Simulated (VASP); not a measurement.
These are PBEsol GGA, VASP's PBE PAW potentials (set 64) (plane waves; VASP 6.6.1) values and carry that method's errors.

Input for VASP

### INCAR
```
SYSTEM = NbSi
PREC = Accurate
ENCUT = 400
EDIFF = 1E-6
NELM = 100
ALGO = Normal
LREAL = .FALSE.
LASPH = .TRUE.
ISMEAR = 1
SIGMA = 0.1
GGA = PS
LMAXMIX = 4
LWAVE = .FALSE.
LCHARG = .FALSE.
IBRION = 2
ISIF = 3
NSW = 60
EDIFFG = -0.02
```

File KPOINTS:
```
Automatic mesh
0
Gamma
8 8 4
0 0 0
```

**POSCAR**
```
NbSi
1.0
  4.1250000000   0.0000000000   0.0000000000
 -2.0625000000   3.5723550000   0.0000000000
  0.0000000000   0.0000000000   6.8750000000
Nb Si
2 2
Direct
  0.0000000000   0.0000000000   0.0000000000
  0.0000000000   0.0000000000   0.5000000000
  0.3333330000   0.6666670000   0.2500000000
  0.6666670000   0.3333330000   0.7500000000
```

POTCAR, in this order: Nb_sv Si (PBE.64 set). Program: vasp_std.

The run wrote:

OSZICAR:
```
...
  12 F= -.35036533E+02 E0= -.35037201E+02  d E =-.170202E+00
       N       E                     dE             d eps       ncg     rms          rms(c)
DAV:   1    -0.376552208693E+02   -0.26187E+01   -0.97114E+01  1362   0.916E+01    0.845E+00
DAV:   2    -0.352117110400E+02    0.24435E+01   -0.79402E+00  1674   0.251E+01    0.360E+00
DAV:   3    -0.349575523459E+02    0.25416E+00   -0.11576E+00  1974   0.865E+00    0.125E+00
DAV:   4    -0.349262688740E+02    0.31283E-01   -0.32254E-01  1959   0.294E+00    0.445E-01
DAV:   5    -0.349233014690E+02    0.29674E-02   -0.74166E-02  2206   0.183E+00    0.433E-01
DAV:   6    -0.349240865524E+02   -0.78508E-03   -0.50126E-03  1882   0.409E-01    0.388E-01
DAV:   7    -0.349249830331E+02   -0.89648E-03   -0.24475E-03  1770   0.423E-01    0.102E-01
DAV:   8    -0.349248732234E+02    0.10981E-03   -0.14117E-03  1882   0.188E-01    0.554E-02
DAV:   9    -0.349248764628E+02   -0.32394E-05   -0.62592E-05  1996   0.603E-02    0.376E-02
DAV:  10    -0.349248776387E+02   -0.11758E-05   -0.11629E-05  1907   0.275E-02    0.846E-03
DAV:  11    -0.349248791392E+02   -0.15005E-05   -0.82938E-07   907   0.112E-02    0.261E-03
DAV:  12    -0.349248791304E+02    0.87798E-08   -0.20263E-07   790   0.532E-03
  13 F= -.34924879E+02 E0= -.34924449E+02  d E =-.585481E-01
       N       E                     dE             d eps       ncg     rms          rms(c)
DAV:   1    -0.362176882684E+02   -0.12928E+01   -0.48309E+01  1365   0.673E+01    0.603E+00
DAV:   2    -0.352175090444E+02    0.10002E+01   -0.33844E+00  1624   0.156E+01    0.272E+00
DAV:   3    -0.350742661391E+02    0.14324E+00   -0.64132E-01  1887   0.631E+00    0.933E-01
DAV:   4    -0.350640332057E+02    0.10233E-01   -0.23451E-01  1938   0.277E+00    0.394E-01
DAV:   5    -0.350586136180E+02    0.54196E-02   -0.53248E-02  1817   0.167E+00    0.283E-01
DAV:   6    -0.350600032773E+02   -0.13897E-02   -0.70221E-03  2203   0.489E-01    0.220E-01
DAV:   7    -0.350597025291E+02    0.30075E-03   -0.20443E-03  1776   0.313E-01    0.305E-02
DAV:   8    -0.350596872472E+02    0.15282E-04   -0.35301E-04  1899   0.107E-01    0.143E-02
DAV:   9    -0.350596863606E+02    0.88663E-06   -0.16716E-05  1804   0.368E-02    0.132E-02
DAV:  10    -0.350596841160E+02    0.22445E-05   -0.49346E-06  1378   0.166E-02    0.432E-03
DAV:  11    -0.350596835306E+02    0.58539E-06   -0.12971E-06   798   0.123E-02
  14 F= -.35059684E+02 E0= -.35060018E+02  d E =-.193353E+00
       N       E                     dE             d eps       ncg     rms          rms(c)
DAV:   1    -0.350632212823E+02   -0.35372E-02   -0.13804E-01  1320   0.359E+00    0.299E-01
DAV:   2    -0.350606271480E+02    0.25941E-02   -0.88340E-03  1600   0.836E-01    0.148E-01
DAV:   3    -0.350602164135E+02    0.41073E-03   -0.26953E-03  1948   0.409E-01    0.541E-02
DAV:   4    -0.350601763832E+02    0.40030E-04   -0.78474E-04  1823   0.172E-01    0.249E-02
DAV:   5    -0.350601610193E+02    0.15364E-04   -0.15019E-04  2325   0.104E-01    0.185E-02
DAV:   6    -0.350601625924E+02   -0.15732E-05   -0.10913E-05  1755   0.206E-02    0.149E-02
DAV:   7    -0.350601601253E+02    0.24671E-05   -0.12066E-05  1427   0.230E-02    0.121E-03
DAV:   8    -0.350601601345E+02   -0.91877E-08   -0.61283E-07   765   0.102E-02
  15 F= -.35060160E+02 E0= -.35060855E+02  d E =-.193829E+00
       N       E                     dE             d eps       ncg     rms          rms(c)
DAV:   1    -0.350610883098E+02   -0.92818E-03   -0.44032E-02  1320   0.203E+00    0.168E-01
DAV:   2    -0.350602724543E+02    0.81586E-03   -0.27756E-03  1592   0.469E-01    0.834E-02
DAV:   3    -0.350601397622E+02    0.13269E-03   -0.86694E-04  1956   0.232E-01    0.304E-02
DAV:   4    -0.350601263768E+02    0.13385E-04   -0.25303E-04  1815   0.973E-02    0.140E-02
DAV:   5    -0.350601211043E+02    0.52725E-05   -0.47166E-05  2301   0.583E-02    0.104E-02
DAV:   6    -0.350601213365E+02   -0.23222E-06   -0.32784E-06  1305   0.118E-02
  16 F= -.35060121E+02 E0= -.35061012E+02  d E =-.193790E+00
       N       E                     dE             d eps       ncg     rms          rms(c)
DAV:   1    -0.350619760177E+02   -0.18549E-02   -0.43766E-02  1533   0.260E+00    0.279E-01
DAV:   2    -0.350608792146E+02    0.10968E-02   -0.59075E-03  1723   0.783E-01    0.104E-01
DAV:   3    -0.350606727690E+02    0.20645E-03   -0.61948E-04  2340   0.218E-01    0.385E-02
DAV:   4    -0.350606776361E+02   -0.48671E-05   -0.20620E-04  2332   0.665E-02    0.212E-02
DAV:   5    -0.350606956173E+02   -0.17981E-04   -0.33504E-05  2370   0.445E-02    0.152E-02
DAV:   6    -0.350607033189E+02   -0.77016E-05   -0.16570E-05  2125   0.217E-02    0.234E-03
DAV:   7    -0.350607040373E+02   -0.71845E-06   -0.10337E-06   789   0.941E-03
  17 F= -.35060704E+02 E0= -.35061609E+02  d E =-.582701E-03
       N       E                     dE             d eps       ncg     rms          rms(c)
DAV:   1    -0.350637466375E+02   -0.30433E-02   -0.97790E-02  1556   0.388E+00    0.417E-01
DAV:   2    -0.350613060748E+02    0.24406E-02   -0.13359E-02  1735   0.117E+00    0.153E-01
DAV:   3    -0.350608511442E+02    0.45493E-03   -0.12590E-03  2271   0.314E-01    0.578E-02
DAV:   4    -0.350608581170E+02   -0.69728E-05   -0.49495E-04  2359   0.108E-01    0.344E-02
DAV:   5    -0.350608980788E+02   -0.39962E-04   -0.51797E-05  2239   0.565E-02    0.185E-02
DAV:   6    -0.350609116090E+02   -0.13530E-04   -0.43695E-05  2328   0.312E-02    0.338E-03
DAV:   7    -0.350609131437E+02   -0.15347E-05   -0.34473E-06  1365   0.164E-02    0.111E-03
DAV:   8    -0.350609133325E+02   -0.18880E-06   -0.55805E-07   720   0.687E-03
  18 F= -.35060913E+02 E0= -.35061834E+02  d E =-.791996E-03
       N       E                     dE             d eps       ncg     rms          rms(c)
DAV:   1    -0.350610966828E+02   -0.18354E-03   -0.54944E-03  1569   0.918E-01    0.986E-02
DAV:   2    -0.350609621845E+02    0.13450E-03   -0.77393E-04  1772   0.282E-01    0.367E-02
DAV:   3    -0.350609365036E+02    0.25681E-04   -0.67127E-05  2271   0.730E-02    0.139E-02
DAV:   4    -0.350609355484E+02    0.95520E-06   -0.29527E-05  2277   0.271E-02    0.833E-03
DAV:   5    -0.350609361652E+02   -0.61680E-06   -0.17245E-06   898   0.123E-02
  19 F= -.35060936E+02 E0= -.35061852E+02  d E =-.814829E-03
       N       E                     dE             d eps       ncg     rms          rms(c)
DAV:   1    -0.350609428389E+02   -0.72905E-05   -0.24190E-04  1609   0.195E-01    0.216E-02
DAV:   2    -0.350609360630E+02    0.67759E-05   -0.29586E-05  1683   0.590E-02    0.674E-03
DAV:   3    -0.350609350655E+02    0.99750E-06   -0.23882E-06   848   0.160E-02
  20 F= -.35060935E+02 E0= -.35061850E+02  d E =-.813729E-03
       N       E                     dE             d eps       ncg     rms          rms(c)
DAV:   1    -0.350609974566E+02   -0.61394E-04   -0.13357E-03  1295   0.350E-01    0.261E-02
DAV:   2    -0.350609801600E+02    0.17297E-04   -0.69384E-05  1521   0.688E-02    0.143E-02
DAV:   3    -0.350609738364E+02    0.63236E-05   -0.19688E-05  1792   0.381E-02    0.299E-03
DAV:   4    -0.350609738622E+02   -0.25839E-07   -0.18542E-06   961   0.102E-02
  21 F= -.35060974E+02 E0= -.35061919E+02  d E =-.387967E-04
       N       E                     dE             d eps       ncg     rms          rms(c)
DAV:   1    -0.350612680374E+02   -0.29420E-03   -0.11821E-02  1275   0.105E+00    0.775E-02
DAV:   2    -0.350611098294E+02    0.15821E-03   -0.59252E-04  1505   0.203E-01    0.416E-02
DAV:   3    -0.350610569345E+02    0.52895E-04   -0.17914E-04  1889   0.114E-01    0.967E-03
DAV:   4    -0.350610572272E+02   -0.29274E-06   -0.18477E-05  1628   0.287E-02    0.499E-03
DAV:   5    -0.350610571278E+02    0.99416E-07   -0.20336E-06  1011   0.123E-02
  22 F= -.35061057E+02 E0= -.35062072E+02  d E =-.122062E-03
```

**OUTCAR**
```
------------------------ aborting loop because EDIFF is reached ----------------------------------------
  FORCE on cell =-STRESS in cart. coord.  units (eV):
  Direction    XX          YY          ZZ          XY          YZ          ZX
  --------------------------------------------------------------------------------------
  Total       -0.0292790     -0.0292790      0.0382987      0.0000000     -0.0000000      0.0000000
  in kB       -0.7463790     -0.7463790      0.9763103      0.0000000     -0.0000000      0.0000000
  external PRESSURE =      -0.1721492 kB  Pullay stress =       0.0000000 kB
  volume of cell :       62.85
      direct lattice vectors                 reciprocal lattice vectors
     3.005355320  0.000000000  0.000000000     0.332739358  0.192107154  0.000000000
    -1.502677660  2.602714114 -0.000000000    -0.000000000  0.384214307  0.000000000
     0.000000000 -0.000000000  8.034978013    -0.000000000 -0.000000000  0.124455848
 POSITION                                       TOTAL-FORCE (eV/Angst)
 -----------------------------------------------------------------------------------
     -0.00000      0.00000      0.00000        -0.000000     -0.000000      0.000000
      0.00000     -0.00000      4.01749        -0.000000      0.000000      0.000000
     -0.00000      1.73514      2.00874         0.000000      0.000000     -0.000000
      1.50268      0.86757      6.02623        -0.000000     -0.000000      0.000000
 -----------------------------------------------------------------------------------
    total drift:                               -0.000000      0.000000     -0.000000
  FREE ENERGIE OF THE ION-ELECTRON SYSTEM (eV)
  ---------------------------------------------------
  free  energy   TOTEN  =       -35.0610571278 eV

  energy  without entropy=      -35.0641017324  energy(sigma->0) =      -35.06207200

 reached required accuracy - stopping structural energy minimisation
```
(Selected blocks of OUTCAR.)

File CONTCAR:
```
NbSi
   1.00000000000000
     3.0053553195716725    0.0000000000000000    0.0000000000000000
    -1.5026776597858362    2.6027141138084287   -0.0000000000000000
     0.0000000000000000   -0.0000000000000000    8.0349780131364401
  Nb              Si
     2     2
Direct
     0.0000000000000000    0.0000000000000000    0.0000000000000000
     0.0000000000000000    0.0000000000000000    0.5000000000000000
     0.3333330000000032    0.6666669999999968    0.2500000000000000
     0.6666669999999968    0.3333330000000032    0.7500000000000000
```

**OUTCAR**
```
 val. band max:       11.0047644176   @ k =   0.0000   0.0000   0.5000

 cond. band min:      11.0924828788   @ k =   0.3750   0.1250   0.2500


 Fermi energy:        11.0131517555

 k-point     1 :       0.0000    0.0000    0.0000
  band No.  band energies     occupation
      1     -43.5569      2.00000
      2     -43.5548      2.00000
      3     -19.8991      2.00000
      4     -19.8317      2.00000
      5     -19.1738      2.00000
      6     -19.1738      2.00000
      7     -19.1716      2.00000
      8     -19.1716      2.00000
      9      -0.2737      2.00000
     10       1.3080      2.00000
     11       4.8158      2.00000
     12       7.6000      2.00000
     13       9.5847      2.00000
     14      10.3192      2.00000
     15      10.8648      2.05673
     16      10.8648      2.05673
     17      11.1545     -0.06252
     18      11.1545     -0.06252
     19      12.6101     -0.00000
     20      12.6101     -0.00000
     21      13.4085      0.00000

 k-point     2 :       0.1250    0.0000    0.0000
  band No.  band energies     occupation
      1     -43.5391      2.00000
      2     -43.5371      2.00000
      3     -19.8735      2.00000
      4     -19.8098      2.00000
      5     -19.3115      2.00000
      6     -19.3078      2.00000
      7     -19.2048      2.00000
      8     -19.2024      2.00000
      9       0.0910      2.00000
     10       1.5112      2.00000
     11       5.2939      2.00000
     12       8.0043      2.00000
     13       8.9755      2.00000
     14      10.1978      2.00000
     15      10.5284      2.00000
     16      10.8923      2.07083
     17      11.2241     -0.01103
     18      11.5927     -0.00000
     19      11.7615     -0.00000
     20      12.2587     -0.00000
     21      13.2138      0.00000

 k-point     3 :       0.2500    0.0000    0.0000
  band No.  band energies     occupation
      1     -43.4961      2.00000
      2     -43.4942      2.00000
      3     -19.8105      2.00000
...
```

Energy and stress use the plane-wave basis of the starting cell.

The structure was generated: NbSi was put into the NiAs type type (P6_3/mmc), which need not be its known phase. This run relaxes it. Symmetry was kept, so distortions that lower it aren't found. The k-mesh is coarse (spacing up to 0.30 per Å, 2π included), so the numbers may not be converged in it. The start is the generated cell, not a relaxed one. Its volume falls from 101.3 to 62.85 Å³ with the basis held fixed, so the final cell and energy need a fresh run from the relaxed cell.
